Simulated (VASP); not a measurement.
Computed with PBE GGA, VASP's PBE PAW potentials (set 64) (plane waves; VASP 6.6.1).

VASP input:

### INCAR
```
! general
SYSTEM  = VN
PREC    = Accurate
ENCUT   = 520
LREAL   = F
LASPH   = T
ICHARG  = 11

! electronic loop
EDIFF   = 1E-7
NELM    = 100
ALGO    = Normal
LMAXMIX = 4

! smearing
ISMEAR  = 0
SIGMA   = 0.05

! functional
GGA     = PE

! output
LWAVE   = F
LCHARG  = F
LORBIT  = 11
```

**KPOINTS**
```
k-points along high-symmetry lines
15
Line-mode
Reciprocal
  0.000000   0.000000   0.000000 ! GAMMA
  0.500000   0.000000   0.500000 ! X

  0.500000   0.000000   0.500000 ! X
  0.625000   0.250000   0.625000 ! U

  0.375000   0.375000   0.750000 ! K
  0.000000   0.000000   0.000000 ! GAMMA

  0.000000   0.000000   0.000000 ! GAMMA
  0.500000   0.500000   0.500000 ! L

  0.500000   0.500000   0.500000 ! L
  0.500000   0.250000   0.750000 ! W

  0.500000   0.250000   0.750000 ! W
  0.500000   0.000000   0.500000 ! X
```

### POSCAR
```
VN
2.9133420
  0.0000000000   0.7071068821   0.7071068821
  0.7071068821   0.0000000000   0.7071068821
  0.7071068821   0.7071068821   0.0000000000
V N
1 1
Cart
  0.0000000000   0.0000000000   0.0000000000
  0.7071068821   0.7071068821   0.7071068821
```

POTCAR, in this order: V_sv N (PBE.64 set). Program: vasp_std. Read from the step before: CHGCAR.

Output of the run:

File OUTCAR:
```
 ion  position               nearest neighbor table
   1  0.000  0.000  0.000-   2 2.06   2 2.06   2 2.06   2 2.06   2 2.06   2 2.06
   2  0.500  0.500  0.500-   1 2.06   1 2.06   1 2.06   1 2.06   1 2.06   1 2.06
  LATTYP: Found a face centered cubic cell.
 ALAT       =     4.1200883564
 Subroutine PRICEL returns:
 Original cell was already a primitive cell.
 Subroutine GETGRP returns: Found 48 space group operations
The static configuration has the point symmetry O_h .
The dynamic configuration has the point symmetry O_h .
 Subroutine INISYM returns: Found 48 space group operations
   k-points           NKPTS =     90   k-points in BZ     NKDIM =     90   number of bands    NBANDS=     13
   number of dos      NEDOS =    301   number of ions     NIONS =      2
   total plane-waves  NPLWV =  13824
   dimension x,y,z NGX =    24 NGY =   24 NGZ =   24
   dimension x,y,z NGXF=    48 NGYF=   48 NGZF=   48
   ions per type =               1   1
   PREC   = accura    normal or accurate (medium, high low for compatibility)
   ISTART =      0    job   : 0-new  1-cont  2-samecut
   ICHARG =     11    charge: 1-file 2-atom 10-const
   ISPIN  =      1    spin polarized calculation?
   LNONCOLLINEAR =      F non collinear calculations
   LSORBIT =      F    spin-orbit coupling
   INIWAV =      1    electr: 0-lowe 1-rand  2-diag
   ENCUT  =  520.0 eV  38.22 Ry    6.18 a.u.   5.42  5.42  5.42*2*pi/ulx,y,z
...
```

**OSZICAR**
```
       N       E                     dE             d eps       ncg     rms          rms(c)
DAV:   1     0.139033646254E+03    0.13903E+03   -0.10395E+04  2340   0.160E+03
DAV:   2    -0.121785326195E+02   -0.15121E+03   -0.14577E+03  2575   0.413E+02
DAV:   3    -0.173559421147E+02   -0.51774E+01   -0.50773E+01  2456   0.786E+01
DAV:   4    -0.174150691559E+02   -0.59127E-01   -0.58960E-01  2450   0.845E+00
DAV:   5    -0.174158271296E+02   -0.75797E-03   -0.75794E-03  2579   0.846E-01
DAV:   6    -0.174158347612E+02   -0.76316E-05   -0.76312E-05  2510   0.915E-02
DAV:   7    -0.174158349372E+02   -0.17595E-06   -0.17672E-06  2409   0.122E-02
DAV:   8    -0.174158349410E+02   -0.38217E-08   -0.41338E-08  1512   0.188E-03
   1 F= -.17415835E+02 E0= -.17414127E+02  d E =-.341541E-02
```

**OUTCAR**
```
 val. band max:       11.4695177996   @ k =   0.2500   0.2500   0.2500

 cond. band min:      11.4970212636   @ k =   0.1071   0.0000   0.1071



 k-point     1 :       0.0000    0.0000    0.0000
  band No.  band energies     occupation
      1     -53.4600      2.00000
      2     -27.0928      2.00000
      3     -27.0928      2.00000
      4     -27.0928      2.00000
      5      -5.9965      2.00000
      6       9.7487      2.00000
      7       9.7487      2.00000
      8       9.7487      2.00000
      9      10.4403      2.00000
     10      10.4403      2.00000
     11      10.4403      2.00000
     12      11.5057      0.59671
     13      11.5057      0.59671

 k-point     2 :       0.0357    0.0000    0.0357
  band No.  band energies     occupation
      1     -53.4588      2.00000
      2     -27.0990      2.00000
      3     -27.0949      2.00000
      4     -27.0949      2.00000
      5      -5.9618      2.00000
      6       9.3376      2.00000
      7       9.5648      2.00000
      8       9.5648      2.00000
      9      10.4049      2.00000
     10      10.6561      2.00000
     11      10.6561      2.00000
     12      11.5171      0.39447
     13      11.8812      0.00000

 k-point     3 :       0.0714    0.0000    0.0714
  band No.  band energies     occupation
      1     -53.4552      2.00000
      2     -27.1167      2.00000
      3     -27.1010      2.00000
      4     -27.1010      2.00000
      5      -5.8595      2.00000
      6       8.5554      2.00000
      7       9.2551      2.00000
      8       9.2551      2.00000
      9      10.3020      2.00000
     10      11.0584      2.00000
     11      11.0584      2.00000
     12      11.5509      0.07081
     13      12.5557      0.00000

 k-point     4 :       0.1071    0.0000    0.1071
  band No.  band energies     occupation
      1     -53.4494      2.00000
      2     -27.1448      2.00000
      3     -27.1108      2.00000
      4     -27.1108      2.00000
...
```

The density is held fixed in this step, so its total energy and stress have no physical meaning.

The compound is VN in the rock salt structure, which distorts at low temperature. It was relaxed first. The run is not spin-polarised, so no magnetic state was tried. VASP warned that the highest band is occupied, so more bands are needed.
